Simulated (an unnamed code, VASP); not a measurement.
One calculation of Mg2ZnS3, two programs

```xyz
6
Lattice="4.1636 0.0000 0.0000 -2.0818 3.6057 0.0000 0.0000 0.0000 8.4477" Properties=species:S:1:pos:R:3 pbc="T T T"
Mg    0.0000    0.0000    4.1237
Mg    0.0000    0.0000    0.6062
Zn    0.0000    0.0000    6.9439
S     2.4318    0.0000    7.5482
S    -1.2159    2.1060    7.5482
S     0.8659    1.4998    7.5482
```

Alike in both runs: task single point; functional PBE; k mesh 6 × 6 × 2; occupations gaussian, width 0.1 eV; no spin polarisation.

```csv
,VASP,unnamed code
version,VASP 6.6.1,unnamed code
potentials or method,"VASP PAW PBE potentials, release 64 (Mg, Zn, S)","scalar-relativistic, plane waves, PAW"
plane-wave cutoff (eV),520,420
valence electrons in the cell,34,50
```

|  | VASP | unnamed code | unnamed code less VASP |
| --- | --- | --- | --- |
| gap on the k mesh at the Fermi level (eV) | none | none | - |
| rms of the force components (eV/Å) | 5.463 | 5.400 | -0.0629 |

Atom by atom the forces differ by 0.064 eV/Å (rms over components). A gap of «none» marks a metal or a gap that the smearing closes. The two sets of potentials don't hold the same shells in valence.

Caveats: the k mesh is coarse (spacing up to 0.37 Å⁻¹), so the values aren't converged; forces of over 1 eV/Å show positions far from the minimum, so gaps and moduli don't describe the material at rest.

Time and hardware:

- unnamed code: 2.7 s of wall time on 1 thread of an Intel Xeon 6975P-C (Granite Rapids), started by `dft run input.yaml --threads 1 --pin off --max-ram 2560MiB --backend cpu --events-out ev --progress --plain --runs-dir out`.

Each run was timed once on a shared host, so it is rough. A run may also have computed things that aren't shown. The unnamed code was a development build.
